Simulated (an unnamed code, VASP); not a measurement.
# SrInSn in two plane-wave programs, part 2 of 2

Wanted: the spread between two codes on one cell, functional and k mesh. The cell is generated by rule, not measured, and may not be a known phase. The cell is taken from a series of runs on this material, whose earlier steps may have relaxed, scaled, displaced or heated it; both programs get it as it stands.

VASP 6.6.1 and the unnamed code.

So far: The structure; VASP: zone-centre phonons, PBE with D3(BJ).

The structure was built from a prototype and need not be the compound's stable phase.

### 3. The unnamed code: zone-centre phonons, PBE with D3(BJ)

Level of this step: the unnamed code beside VASP: Kohn-Sham DFT, plane waves, PBE with D3(BJ) (unnamed code).

The unnamed code runs on its default PAW (the set named soft_2) files.

The same cell, functional, mesh and smearing now go to the unnamed code, which takes its cutoff from its data sets.

input.yaml

```yaml
crystal:
  lattice:
    - [4.8274933998, 0.0, 0.0]
    - [-2.4137466999, 4.1807319208, 0.0]
    - [0.0, 0.0, 4.6501985837]
  atoms:
    - { symbol: Sr, position: [0.0, 0.0, 0.0] }
    - { symbol: In, position: [0.6666666667, 0.3333333333, 0.5] }
    - { symbol: Sn, position: [0.3333333333, 0.6666666667, 0.5] }
kpoints:
  mp_grid: { grid: [10, 10, 8] }
hamiltonian:
  xc: pbe
  dispersion: d3bj
scf:
  occupations: { method: methfessel_paxton, width: 0.15 }
output:
  eigenvalues: true
phonons:
  method: dfpt
```

Launch:

```sh
dft run input.yaml --threads 8 --pin off --max-ram 14336MiB --backend cpu --events-out ev --progress --plain --runs-dir out
```

Numbers of over 12 decimals in the logs are rounded to 6 here.

Output:

```text
zone centre: on kpoints.mp_grid the ground state, and the responses unless they are solved on pairs of k-points, stand on 155 of the mesh's 800 k-points, reduced under 4 symmetry operations, with k and −k counted as one. Each operation leaves every solved displacement unchanged or reverses it
Engine: dft, aarch64-unknown-linux-gnu
Pseudopotentials: kind: paw
Pseudopotential: Sr, paw, valence charge 10, recommended cutoff 420 eV (normal), Sr.paw
Pseudopotential: In, paw, valence charge 13, recommended cutoff 420 eV (normal), In.paw
Pseudopotential: Sn, paw, valence charge 14, recommended cutoff 420 eV (normal), Sn.paw
Functional definition: PBE
  parameter kappa = 0.804
  parameter beta = 0.066725
  exchange = pbe_x(kappa = kappa, mu = beta*pi^2/3)
  correlation = pbe_c(beta = beta)
Crystal: 3 atoms, lattice volume = 93.852 Å³
Basis set: ecut = 420 eV, 1803 PW (Γ), exchange–correlation on 72×72×64 points (8 copies of the dense FFT grid, shifted against one another)
Bands: 23, of which v1, the nominal top of the filled ones, is band 19 counted from 1 (18 counted from 0)
Symmetry: 12 space group operations
k-points: 155 of 800 (irreducible under 4 space group operations, time reversal used)
Non-local potential: Sr, projectors of the file, l = 0: 3, l = 1: 2, l = 2: 2
Non-local potential: In, projectors of the file, l = 0: 2, l = 1: 2, l = 2: 2, l = 3: 2
Non-local potential: Sn, projectors of the file, l = 0: 2, l = 1: 2, l = 2: 2, l = 3: 2
PAW form: soft (Blöchl's): semilocal exchange-correlation on the pseudo side does not see the compensation charge
PAW one-centre angular grid: Sr, 110 points (default); XC on 64 Gauss nodes
PAW one-centre angular grid: In, 590 points (default); XC on 64 Gauss nodes
PAW one-centre angular grid: Sn, 590 points (default); XC on 64 Gauss nodes
Initial density: superposition of atomic densities (neutral atoms: chi_scale 0, normalization atom), corrected by the library's trained network
Initial wavefunctions: pseudopotential atomic-orbital guess
Functional: x = pbe(κ = 0.804, μ = 0.219515), c = pbe(β = 0.066725)
SCF iter   1: F=—  HF=-15168.447988 eV  |F-HF|=—  |Δ(HF+E_count)|=         —  Δρ=2.84e-3  dr2=2.87e-2  ethr=1.77e-3  ⟨swp⟩=8.1  Hψ=20322  notcnv=0
preconditioner: auto → Kerker (q_TF=auto, 2.336 Å⁻¹)  [metal: Δε(μ)=0.059 eV  Ē_g=16.835 eV  σ=0.150 eV  W_gap=0.32  n_scr=20 (ndim 8)  ℏωp=22.7 eV  f_vac=0.000  D(μ)=1.48/eV (n_scr^D=8)]
SCF iter   2: F=—  HF=-15168.443031 eV  |F-HF|=—  |Δ(HF+E_count)|=   4.96e-3  S|Δr|=    0.00e0  Δρ=2.07e-3  dr2=1.71e-2  ethr=7.75e-5  ⟨swp⟩=1.7  Hψ=5096  notcnv=0
SCF iter   3: F=—  HF=-15168.437747 eV  |F-HF|=—  |Δ(HF+E_count)|=   5.28e-3  S|Δr|=    0.00e0  Δρ=7.22e-4  dr2=1.40e-3  ethr=4.62e-5  ⟨swp⟩=2.0  Hψ=4248  notcnv=0
SCF iter   4: F=—  HF=-15168.437281 eV  |F-HF|=—  |Δ(HF+E_count)|=   4.66e-4  S|Δr|=    0.00e0  Δρ=3.91e-4  dr2=2.41e-4  ethr=3.77e-6  ⟨swp⟩=2.1  Hψ=4466  notcnv=0
SCF iter   5: F=—  HF=-15168.437249 eV  |F-HF|=—  |Δ(HF+E_count)|=   3.13e-5  S|Δr|=    0.00e0  Δρ=1.26e-4  dr2=3.16e-5  ethr=6.52e-7  ⟨swp⟩=2.7  Hψ=6382  notcnv=0
SCF iter   6: F=—  HF=-15168.437248 eV  |F-HF|=—  |Δ(HF+E_count)|=   1.05e-6  S|Δr|=    0.00e0  Δρ=4.23e-5  dr2=3.17e-6  ethr=8.53e-8  ⟨swp⟩=3.0  Hψ=6469  notcnv=0
SCF iter   7: F=—  HF=-15168.437251 eV  |F-HF|=—  |Δ(HF+E_count)|=   2.71e-6  S|Δr|=    0.00e0  Δρ=1.07e-5  dr2=2.41e-7  ethr=8.57e-9  ⟨swp⟩=2.1  Hψ=5059  notcnv=0
SCF iter   8: F=—  HF=-15168.437251 eV  |F-HF|=—  |Δ(HF+E_count)|=   2.32e-8  S|Δr|=    0.00e0  Δρ=5.63e-6  dr2=6.25e-8  ethr=6.53e-10  ⟨swp⟩=2.9  Hψ=6394  notcnv=0
SCF iter   9: F=—  HF=-15168.437251 eV  |F-HF|=—  |Δ(HF+E_count)|=   1.66e-8  S|Δr|=    0.00e0  Δρ=1.55e-6  dr2=4.64e-9  ethr=1.69e-10  ⟨swp⟩=2.0  Hψ=5041  notcnv=0
SCF iter  10: F=—  HF=-15168.437251 eV  |F-HF|=—  |Δ(HF+E_count)|=   1.51e-9  S|Δr|=    0.00e0  Δρ=3.39e-7  dr2=8.21e-11  ethr=1.25e-11  ⟨swp⟩=2.0  Hψ=6300  notcnv=0
SCF iter  11: F=-15168.437251 eV  HF=-15168.437251 eV  |F-HF|=5.46e-12  |Δ(HF+E_count)|=  3.09e-11  S|Δr|=    0.00e0  Δρ=7.01e-8  dr2=5.13e-12  ethr=1.00e-12  ⟨swp⟩=7.6  Hψ=18009  notcnv=0
the search or the solves at the SCF's close seem to have found levels that the self-consistency loop had missed (the run counts 2). By its estimate they hold under 1e-12 electrons; where the run keeps them, the occupations were computed again with them
SCF 1 converged in 11 iterations: F = -15168.437251 eV  dr2 = 5.13e-12
  greatest PAW one-centre occupation: 0.990 electrons in one spin orbital (limit 2), on the Sn atom at site 2 (counted from 0), in its partial waves of l = 2
DFPT response loops at Γ: preconditioner auto → Kerker (q_TF=auto, 2.336 Å⁻¹) (partly filled bands, converged f_vac=0.000); β = 1.00, the filter's whole step (`scf.mixing.beta` (0.50) is not read by the response loops under this deck's `scf.mixing.preconditioner`; to damp them name `kerker` or `kerker_dos`, under which they read `scf.mixing.beta`, and type it under 1.00, their step now; both keys bind the ground state too); Broyden in place of MSR1
SCF converged after 11 iterations
Stability not checked: this state was not tested for a lower state beside it, because cold or Methfessel-Paxton smearing, or corrected tetrahedra, fill the levels in a way that the test cannot read (fill_not_monotonic; see scf.lower_state_search)
Free energy (F): -15168.437251 eV
Harris-Foulkes:  -15168.437251 eV  (|F-HF|=5.46e-12)
Internal energy: -15168.436069 eV  (E = F + TS)
E sigma→0 (E₀):  -15168.436955 eV
Entropy (-TS):   -0.001182 eV (-0.394 meV/atom)
Fermi energy:    9.074963 eV
Step filling:    the computed levels leave a gap of 0.0000 eV = 0.0 smearing widths at the electron count; against every level under it full and every level over it empty, smearing changes F+E_penalty+E_count by +0.444 meV and its σ→0 estimate by +0.740 meV
--- Per-component energies (eV) ---
  E_band       = -241.330757
  E_kinetic    = 675.830283
  E_local      = -3008.257194  (includes V_loc(G=0)·N_el)
  E_nonlocal   = 535.456821
  E_hartree    = 1307.198825
  E_xc         = -771.318307
  E_vxc        = -357.857859  (∫ρ·V_xc dr)
  E_paw        = -10986.679695  (= ΣΔE_a)
  E_vpaw       = -700.900570  (= ΣTr[D̂ρ^β])
  E_aug_tail   = 0.000024  (compensation charges beyond the density's cutoff)
  E_ewald      = -2919.713428
  E_disp       = -0.953397  (pairwise vdW)
  E_smearing   = -0.001182  (= −TS)
  E_closure    = 0.000000  (closes the sum)
  Σ components = -15168.437251   (vs F -15168.437251, Δ=0.00e0)
--- Band table (eV; the first three rows and the last of 155) ---
  k-point 0: bands = [... 15 lower, 7.7706, 7.7706, 7.8770, 8.1643, 9.6774, 11.3904, 11.3904, 12.0902]
  k-point 1: bands = [... 15 lower, 7.3652, 7.8467, 7.8467, 7.9896, 10.3206, 10.9974, 10.9974, 12.5907]
  k-point 2: bands = [... 15 lower, 6.3092, 8.0524, 8.0524, 8.1639, 10.4784, 10.4784, 11.2186, 12.4280]
  k-point 154: bands = [... 15 lower, 3.4900, 6.2139, 6.9683, 8.2877, 10.7913, 11.7069, 12.8071, 13.2313]
--- Phonons (Γ-DFPT): 6 representative perturbations + reference, on 155 of 800 k-points (Σ response iterations 18) ---
  k mesh reduced under 4 symmetry operations, with k and −k counted as one. Each operation leaves every solved displacement unchanged or reverses it
  ASR residual: 2.508e-4 → 0.000e0 eV/Å²; symmetrization residual: 6.413e-5 eV/Å²
  pairwise dispersion correction: d3bj (s6 = 1.0, s8 = 0.7875, a1 = 0.4289, a2_bohr = 4.4407), with the weights of each atom's references fixed at the reference crystal's, and the forces and stress that the weights' published response gives there kept as a pressure on the atom's counted neighbours (hamiltonian.dispersion)
  ASR residual per site (eV/Å²): 2.51e-4 4.48e-5 6.19e-5
  Γ frequencies (cm⁻¹): -66.53 0.00 0.00 0.00 97.28 97.28 108.67 185.47 185.47
  non-analytic LO–TO correction: not included (Born effective charges unavailable; polar crystals: no LO–TO splitting at Γ)
```

It took 32 s on 8 threads of Arm Neoverse V2, shared host; peak memory 1.5 GiB.

### 4. Comparison

Known differences besides the potentials themselves: the cutoff is 420 eV in the unnamed code and 500 eV in VASP; the unnamed code takes the dispersion share of the force constants at frozen C6 weights, VASP differentiates the full forces; VASP uses finite displacements, the unnamed code perturbation theory. Total energies have different zeros and are not compared.

Both answers:

| quantity | unnamed code | VASP | difference |
| --- | --- | --- | --- |
| optical mode 1 (imaginary, printed as negative) (cm⁻¹) | -66.5 | -66.1 | -0.5 |
| optical mode 2 to 3 (cm⁻¹) | 97.3 | 97.5 | -0.24 % |
| optical mode 4 (cm⁻¹) | 108.7 | 109.1 | -0.40 % |
| optical mode 5 to 6 (cm⁻¹) | 185.5 | 185.4 | +0.05 % |

Modes are paired by rising frequency, not by their patterns, so a pair may set unlike modes beside each other; they are those without the splitting of longitudinal modes.

### 5. What came out

| Quantity | Value |
| --- | --- |
| r.m.s. difference of the optical zone-centre modes, each program's sorted by frequency (zone-centre phonons, PBE with D3(BJ)) | 0.30 cm⁻¹ |

**Reading.** The r.m.s. difference of the optical zone-centre modes, each program's sorted by frequency is 0.30 cm⁻¹ (zone-centre phonons, PBE with D3(BJ)). How closely two codes agree says nothing of how well the functional describes the real material.

[Lines on the potential files, build, host, timing and source positions are cut from VASP's logs without a mark.]

[Logs are printed without paths, hosts, clocks, repeated set-up lines and the standing remarks that a program may print on its own settings, such as how far it seeks lower states.]

[Hosts, paths, dates, database ids (printed as entryN), source tags and the programs' standing remarks are cut or masked in the printed files.]

[VASP runs that did not converge can be left out without a line of their own.]
